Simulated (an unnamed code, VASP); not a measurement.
**Cross-check of AgAu2 (Au-Ag-Au stack, (111) layers) between VASP and the unnamed code**

Aim: how closely do two programs agree when they are given the same cell, functional and k mesh? The cell is taken from a series of runs on this material, whose earlier steps may have relaxed, scaled, displaced or heated it; both programs get it as it stands.

Method: plane waves, with VASP 6.6.1 beside it; LDA, in the unnamed code.

### Step 1. Set-up

The cell holds 3 atoms: 2 Au and 1 Ag. Its edges and angles: a = 2.753 Å, b = 2.753 Å, c = 33.245 Å, α = 90.0°, β = 90.0°, γ = 120.0°. It derives from AgAu2. Vacuum lies along c.

Structure file:

```xyz
3
Lattice="2.7530 0.0000 0.0000 -1.3765 2.3841 0.0000 0.0000 0.0000 33.2455" Properties=species:S:1:pos:R:3
Au    2.7530    0.0000    5.4472
Au    1.3765    0.7947   10.2755
Ag    0.0000    1.5894    7.8614
```

### Step 2. VASP: zone-centre phonons, LDA

Second derivatives magnify differences that forces hide, and they need a tight electronic threshold.

Lines of VASP's logs that name or quote its potential files are left out.

The input, INCAR:

```
SYSTEM = AgAu2
PREC = Accurate
ENCUT = 500
EDIFF = 1E-08
NELM = 120
ISMEAR = 1
SIGMA = 0.2
LREAL = .FALSE.
ALGO = Normal
GGA = PW92
NBANDS = 22
LASPH = .TRUE.
LORBIT = 11
LWAVE = .FALSE.
LCHARG = .FALSE.
ISIF = 2
IBRION = 8
GGA_COMPAT = .FALSE.
NELMDL = -8
KPAR = 2
```

The input, POSCAR:

```
AgAu2
1.0
    2.7529523431     -0.0000027479      0.0000000000
   -1.3764737918      2.3841280385      0.0000000000
    0.0000000000      0.0000000000     33.2454533171
Au Ag
2 1
Direct
    1.0000000000      0.0000000000      0.1638489798
    0.6666666666      0.3333333334      0.3090797497
    0.3333333333      0.6666666667      0.2364643648
```

The input, KPOINTS:

```
Automatic mesh
0
Gamma
6 6 1
0 0 0
```

Potentials, in the order of the species: Au and Ag (LDA family, release 64).

On the command line:

```sh
$ mpirun -np 2 vasp_std
```

Numbers of over 12 decimals in the logs are rounded to 6 here.

The log of the run:

```text
[banner, memory and clock lines left out]
running    2 mpi-ranks, on    1 nodes
 distrk:  each k-point on    1 cores,    2 groups
 distr:  one band on    1 cores,    1 groups

 POSCAR found type information on POSCAR AuAg
 POSCAR found :  2 types and       3 ions
|                                                                             |
|               ----> ADVICE to this user running VASP <----                  |
|                                                                             |
|     You enforced a specific xc type in the INCAR file but a different       |
|     [... a line on the potential file left out ...]
|     I HOPE YOU KNOW WHAT YOU ARE DOING!                                     |
|                                                                             |

 LDA part: xc-table for (Slater(with rela. corr.)+PW92), standard interpolation
 POSCAR, INCAR and KPOINTS ok, starting setup
 FFT: planning ... GRIDC
 FFT: planning ... GRID_SOFT
 FFT: planning ... GRID
 WAVECAR not read
 entering main loop
       N       E                     dE             d eps       ncg     rms          rms(c)
DAV:   1     0.217494737479E+03    0.21749E+03   -0.12559E+04   308   0.112E+03
DAV:   2    -0.396507522231E+01   -0.22146E+03   -0.21304E+03   438   0.240E+02
DAV:   3    -0.127744833088E+02   -0.88094E+01   -0.86727E+01   362   0.522E+01
DAV:   4    -0.128789403050E+02   -0.10446E+00   -0.10440E+00   366   0.599E+00
DAV:   5    -0.128807394734E+02   -0.17992E-02   -0.17991E-02   388   0.691E-01
DAV:   6    -0.128807942147E+02   -0.54741E-04   -0.54741E-04   410   0.111E-01
DAV:   7    -0.128807964278E+02   -0.22132E-05   -0.22133E-05   390   0.191E-02
DAV:   8    -0.128807965042E+02   -0.76330E-07   -0.76219E-07   354   0.337E-03    0.141E+01
DAV:   9    -0.118963995893E+02    0.98440E+00   -0.29939E+00   338   0.136E+01    0.917E+00
DAV:  10    -0.118403903133E+02    0.56009E-01   -0.15724E-01   326   0.401E+00    0.339E+00
DAV:  11    -0.118327124096E+02    0.76779E-02   -0.25969E-02   332   0.210E+00    0.256E-01
DAV:  12    -0.118322900142E+02    0.42240E-03   -0.17898E-03   402   0.639E-01    0.702E-02
DAV:  13    -0.118323802112E+02   -0.90197E-04   -0.28524E-04   374   0.105E-01    0.278E-02
DAV:  14    -0.118324740629E+02   -0.93852E-04   -0.28214E-05   386   0.427E-02    0.145E-02
[...]
DAV:  20    -0.118327101165E+02   -0.43540E-05   -0.51747E-07   316   0.131E-03    0.295E-04
DAV:  21    -0.118327104450E+02   -0.32854E-06   -0.15745E-08   228   0.704E-04    0.173E-04
DAV:  22    -0.118327106353E+02   -0.19026E-06   -0.62930E-08   244   0.440E-04    0.101E-04
DAV:  23    -0.118327106989E+02   -0.63567E-07   -0.21136E-09   226   0.138E-04    0.110E-04
DAV:  24    -0.118327108110E+02   -0.11208E-06   -0.10412E-08   226   0.184E-04    0.638E-05
DAV:  25    -0.118327108452E+02   -0.34196E-07   -0.39576E-10   232   0.967E-05    0.364E-05
DAV:  26    -0.118327108989E+02   -0.53700E-07   -0.58915E-10   202   0.916E-05    0.243E-05
DAV:  27    -0.118327109082E+02   -0.93683E-08    0.24608E-11   232   0.301E-05
   1 F= -.11832711E+02 E0= -.11827313E+02  d E =-.161928E-01
 Linear response reoptimize wavefunctions to high precision
DAV:   1    -0.118327109257E+02   -0.17523E-07   -0.67664E-11   208   0.348E-05
DAV:   2    -0.118327109256E+02    0.14552E-09    0.26243E-11   214   0.110E-05
DAV:   3    -0.118327109257E+02   -0.83674E-10    0.36884E-11   202   0.513E-06
 Linear response DOF=           4
 Linear response progress:
  Degree of freedom:   1/  4
       N       E                     dE             d eps       ncg     rms          rms(c)
RMM:   1    -0.264985922313E+00   -0.26499E+00   -0.22492E-01  1416   0.340E+00
RMM:   2    -0.264911351670E+00    0.74571E-04   -0.27472E-03  1340   0.364E-01    0.878E-02
RMM:   3    -0.264224852328E+00    0.68650E-03   -0.27388E-04  1365   0.988E-02    0.448E-02
RMM:   4    -0.263731771497E+00    0.49308E-03   -0.38666E-04  1413   0.103E-01    0.115E-02
RMM:   5    -0.263707974421E+00    0.23797E-04   -0.95567E-06  1409   0.209E-02    0.641E-03
RMM:   6    -0.263599509953E+00    0.10846E-03   -0.45948E-07  1460   0.403E-03    0.795E-04
RMM:   7    -0.263599479997E+00    0.29956E-07   -0.22609E-07  1453   0.146E-03    0.364E-04
RMM:   8    -0.263599417209E+00    0.62787E-07    0.89683E-08  1471   0.595E-04    0.225E-04
RMM:   9    -0.263598751536E+00    0.66567E-06    0.12098E-07  1459   0.462E-04    0.474E-05
RMM:  10    -0.263598644656E+00    0.10688E-06   -0.10174E-07  1462   0.105E-04    0.231E-05
RMM:  11    -0.263598536339E+00    0.10832E-06    0.52380E-08  1492   0.357E-05    0.323E-06
RMM:  12    -0.263598494881E+00    0.41458E-07   -0.73929E-10  1502   0.131E-05    0.199E-06
RMM:  13    -0.263598499344E+00   -0.44631E-08    0.28984E-10  1343   0.839E-06    0.957E-07
 first order change of Fermi-energy   0.75989E-04
 force on displaced ion       1 direction 1 :  -0.427   0.000   0.000
 Linear response progress:
  Degree of freedom:   2/  4
       N       E                     dE             d eps       ncg     rms          rms(c)
RMM:   1    -0.365696351126E+00   -0.36570E+00   -0.24920E-01   512   0.358E+00
RMM:   2    -0.364243295133E+00    0.14531E-02   -0.40850E-03   473   0.428E-01    0.168E-01
RMM:   3    -0.364097922778E+00    0.14537E-03   -0.52204E-04   483   0.128E-01    0.110E-01
RMM:   4    -0.364430008312E+00   -0.33209E-03   -0.42723E-04   502   0.115E-01    0.206E-02
RMM:   5    -0.364412159396E+00    0.17849E-04   -0.47821E-05   498   0.376E-02    0.289E-02
RMM:   6    -0.364368021006E+00    0.44138E-04   -0.10366E-05   512   0.171E-02    0.726E-03
RMM:   7    -0.364336374279E+00    0.31647E-04   -0.70740E-07   517   0.549E-03    0.200E-03
RMM:   8    -0.364311233454E+00    0.25141E-04   -0.85878E-08   517   0.163E-03    0.595E-04
RMM:   9    -0.364300934415E+00    0.10299E-04   -0.21399E-08   512   0.784E-04    0.224E-04
RMM:  10    -0.364299820643E+00    0.11138E-05   -0.86603E-09   501   0.486E-04    0.923E-05
RMM:  11    -0.364298271507E+00    0.15491E-05   -0.49633E-09   500   0.181E-04    0.646E-05
RMM:  12    -0.364296867849E+00    0.14037E-05   -0.85065E-09   537   0.186E-04    0.314E-05
RMM:  13    -0.364296868126E+00   -0.27726E-09   -0.51936E-09   521   0.949E-05    0.226E-05
 first order change of Fermi-energy   0.80597E-01
 force on displaced ion       1 direction 3 :   0.000   0.000  -3.001
 Linear response progress:
  Degree of freedom:   3/  4
       N       E                     dE             d eps       ncg     rms          rms(c)
RMM:   1    -0.284715270175E+00   -0.28472E+00   -0.19363E-01   955   0.320E+00
RMM:   2    -0.283042116360E+00    0.16732E-02   -0.10637E-03   858   0.256E-01    0.695E-02
RMM:   3    -0.282599781118E+00    0.44234E-03   -0.17015E-04   872   0.713E-02    0.354E-02
RMM:   4    -0.282271383502E+00    0.32840E-03   -0.19999E-04   896   0.751E-02    0.619E-03
RMM:   5    -0.282211655004E+00    0.59728E-04   -0.24865E-06   918   0.109E-02    0.175E-03
RMM:   6    -0.282188849672E+00    0.22805E-04   -0.48441E-07   915   0.386E-03    0.272E-04
RMM:   7    -0.282185771638E+00    0.30780E-05    0.11437E-07   931   0.621E-04    0.796E-05
RMM:   8    -0.282184768852E+00    0.10028E-05   -0.12896E-08   944   0.104E-04    0.216E-05
RMM:   9    -0.282184532452E+00    0.23640E-06    0.48167E-09   947   0.352E-05    0.535E-06
RMM:  10    -0.282184536113E+00   -0.36616E-08    0.35626E-09   966   0.138E-05    0.129E-06
 first order change of Fermi-energy  -0.19220E-03
 force on displaced ion       3 direction 1 :  -0.974   0.000   0.000
 Linear response progress:
  Degree of freedom:   4/  4
       N       E                     dE             d eps       ncg     rms          rms(c)
RMM:   1    -0.354085707142E+00   -0.35409E+00   -0.21025E-01   544   0.338E+00
RMM:   2    -0.349098644760E+00    0.49871E-02   -0.16340E-03   466   0.310E-01    0.155E-01
RMM:   3    -0.348990783513E+00    0.10786E-03   -0.19696E-04   500   0.757E-02    0.117E-01
RMM:   4    -0.349375520068E+00   -0.38474E-03   -0.24703E-04   526   0.805E-02    0.114E-01
RMM:   5    -0.349008226840E+00    0.36729E-03   -0.20438E-04   528   0.720E-02    0.984E-03
RMM:   6    -0.349005827659E+00    0.23992E-05   -0.25686E-06   518   0.918E-03    0.696E-03
RMM:   7    -0.348990406905E+00    0.15421E-04   -0.12300E-06   508   0.645E-03    0.768E-04
RMM:   8    -0.348986901369E+00    0.35055E-05   -0.28439E-08   524   0.999E-04    0.263E-04
RMM:   9    -0.348983907978E+00    0.29934E-05   -0.22913E-09   523   0.228E-04    0.365E-05
RMM:  10    -0.348984084877E+00   -0.17690E-06   -0.13447E-09   516   0.619E-05    0.245E-05
RMM:  11    -0.348984096721E+00   -0.11845E-07   -0.40171E-09   519   0.245E-05    0.111E-05
RMM:  12    -0.348984071132E+00    0.25590E-07   -0.70053E-09   518   0.223E-05    0.570E-06
RMM:  13    -0.348984119017E+00   -0.47886E-07   -0.94271E-09   501   0.225E-05    0.299E-06
RMM:  14    -0.348984097252E+00    0.21765E-07   -0.97472E-09   513   0.300E-05    0.328E-06
RMM:  15    -0.348984098948E+00   -0.16956E-08   -0.98094E-09   455   0.602E-06    0.673E-07
 first order change of Fermi-energy   0.16858E-02
 force on displaced ion       3 direction 3 :   0.000  -0.000  -6.596
 Linear response finished
```

OUTCAR, selected parts (step 2):

```text
ion  position               nearest neighbor table
   1  0.000  0.000  0.164-   3 2.89   3 2.89   3 2.89
   2  0.667  0.333  0.309-   3 2.89   3 2.89   3 2.89
   3  0.333  0.667  0.236-   2 2.89   2 2.89   2 2.89   1 2.89   1 2.89   1 2.89

  LATTYP: Found a hexagonal cell.
 ALAT       =     2.7529523431
 C/A-ratio  =    12.0762908956

 Subroutine GETGRP returns: Found 12 space group operations
 (whereof  6 operations were pure point group operations)

The static configuration has the point symmetry C_3v.
 The point group associated with its full space group is D_3d.

 Found      7 irreducible k-points:

   k-points           NKPTS =      7   k-points in BZ     NKDIM =      7   number of bands    NBANDS=     22

   dimension x,y,z NGX =    20 NGY =   20 NGZ =  250
   dimension x,y,z NGXF=    40 NGYF=   40 NGZF=  500

   ENCUT  =  500.0 eV  36.75 Ry    6.06 a.u.   5.02  5.02 60.61*2*pi/ulx,y,z

   NELECT =      33.0000    total number of electrons

 k-points in reciprocal lattice and weights: Automatic mesh
   0.00000000  0.00000000  0.00000000       0.028
   0.16666667 -0.00000000  0.00000000       0.167
   0.33333333  0.00000000  0.00000000       0.167
   0.50000000 -0.00000000  0.00000000       0.083
   0.16666667  0.16666667  0.00000000       0.167
   0.33333333  0.16666667  0.00000000       0.333
   0.33333333  0.33333333  0.00000000       0.056

 average (electrostatic) potential at core
       1 -75.6914       2 -75.6915       3 -81.6158

  Total        0.0776451      0.0776451     -0.7606352     -0.0000000      0.0000000      0.0000000
  in kB        0.5701172      0.5701172     -5.5850455     -0.0000000      0.0000000      0.0000000
  external PRESSURE =      -1.4816037 kB  Pullay stress =       0.0000000 kB

  energy-cutoff  :      500.00
  volume of cell :      218.20
      direct lattice vectors                 reciprocal lattice vectors
     2.752952343 -0.000002748  0.000000000     0.363246599  0.209720038  0.000000000
    -1.376473792  2.384128039  0.000000000     0.000000419  0.419440802  0.000000000
     0.000000000  0.000000000 33.245453317     0.000000000  0.000000000  0.030079301

 POSITION                                       TOTAL-FORCE (eV/Angst)
 -----------------------------------------------------------------------------------
      0.00000      0.00000      5.44723        -0.000000      0.000000      0.151831
      1.37648      0.79471     10.27550        -0.000000      0.000000     -0.151831
      0.00000      1.58942      7.86137         0.000000     -0.000000      0.000000
 -----------------------------------------------------------------------------------
    total drift:                               -0.000000      0.000000     -0.000093

 Eigenvectors and eigenvalues of the dynamical matrix
 ----------------------------------------------------

   1 f  =    4.365135 THz    27.426952 2PiTHz  145.605230 cm-1    18.052740 meV
             X         Y         Z           dx          dy          dz
      0.000000  0.000000  5.447234    -0.000000   -0.000000   -0.328364
      1.376477  0.794708 10.275496    -0.000000   -0.000000   -0.328364
      0.000002  1.589418  7.861365     0.000000    0.000000    0.885638

   2 f  =    1.827006 THz    11.479419 2PiTHz   60.942369 cm-1     7.555887 meV
             X         Y         Z           dx          dy          dz
      0.000000  0.000000  5.447234     0.000000    0.000000   -0.707107
      1.376477  0.794708 10.275496     0.000000   -0.000000    0.707107
      0.000002  1.589418  7.861365    -0.000000    0.000000    0.000000

   3 f  =    1.679250 THz    10.551039 2PiTHz   56.013751 cm-1     6.944817 meV
             X         Y         Z           dx          dy          dz
      0.000000  0.000000  5.447234     0.011332   -0.329250    0.000000
      1.376477  0.794708 10.275496     0.011332   -0.329250   -0.000000
      0.000002  1.589418  7.861365    -0.030436    0.884311    0.000000

   4 f  =    1.679250 THz    10.551039 2PiTHz   56.013751 cm-1     6.944817 meV
             X         Y         Z           dx          dy          dz
      0.000000  0.000000  5.447234     0.329250    0.011332    0.000000
      1.376477  0.794708 10.275496     0.329250    0.011332   -0.000000
      0.000002  1.589418  7.861365    -0.884311   -0.030436    0.000000

   5 f  =    0.669283 THz     4.205226 2PiTHz   22.324862 cm-1     2.767929 meV
             X         Y         Z           dx          dy          dz
      0.000000  0.000000  5.447234     0.024334   -0.706688   -0.000000
      1.376477  0.794708 10.275496    -0.024334    0.706688    0.000000
      0.000002  1.589418  7.861365    -0.000000   -0.000000    0.000000

   6 f  =    0.669283 THz     4.205226 2PiTHz   22.324862 cm-1     2.767929 meV
             X         Y         Z           dx          dy          dz
      0.000000  0.000000  5.447234     0.706688    0.024334   -0.000000
      1.376477  0.794708 10.275496    -0.706688   -0.024334    0.000000
      0.000002  1.589418  7.861365     0.000000    0.000000    0.000000

   7 f/i=    0.003629 THz     0.022799 2PiTHz    0.121036 cm-1     0.015007 meV
             X         Y         Z           dx          dy          dz
      0.000000  0.000000  5.447234     0.000000    0.000000    0.626241
      1.376477  0.794708 10.275496     0.000000    0.000000    0.626241
      0.000002  1.589418  7.861365     0.000000    0.000000    0.464376

   8 f/i=    0.004296 THz     0.026996 2PiTHz    0.143315 cm-1     0.017769 meV
             X         Y         Z           dx          dy          dz
      0.000000  0.000000  5.447234    -0.370669   -0.504054   -0.000000
      1.376477  0.794708 10.275496    -0.370669   -0.504054   -0.000000
      0.000002  1.589418  7.861365    -0.276018   -0.375343    0.000000

   9 f/i=    0.004296 THz     0.026996 2PiTHz    0.143315 cm-1     0.017769 meV
             X         Y         Z           dx          dy          dz
      0.000000  0.000000  5.447234     0.504054   -0.370669    0.000000
      1.376477  0.794708 10.275496     0.504054   -0.370669   -0.000000
      0.000002  1.589418  7.861365     0.375343   -0.276018    0.000000

 ELASTIC MODULI CONTR FROM IONIC RELAXATION (kBar)
 Direction    XX          YY          ZZ          XY          YZ          ZX
 --------------------------------------------------------------------------------
 XX        -190.9948   -190.4694   -212.9908      0.0000     -1.4026      0.0000
 YY        -190.4694   -190.9948   -212.9908      0.0000      1.4026     -0.0000
 ZZ        -212.9908   -212.9908   -237.8472      0.0000      0.0000     -0.0000
 XY           0.0000      0.0000      0.0000     -0.2627      0.0000      0.6123
 YZ          -1.4026      1.4026      0.0000      0.0000     -7.4886     -0.0000
 ZX           0.0000     -0.0000     -0.0000      0.6123     -0.0000     -1.4273
 --------------------------------------------------------------------------------
```

(Continued in part 2 of 2.)

[Lines on the potential files, build, host, timing and source positions are cut from VASP's logs without a mark.]

[Logs are printed without paths, hosts, clocks, repeated set-up lines and the standing remarks that a program may print on its own settings, such as how far it seeks lower states.]

[Hosts, paths, dates, database ids (printed as entryN), source tags and the programs' standing remarks are cut or masked in the printed files.]

[VASP runs that did not converge can be left out without a line of their own.]
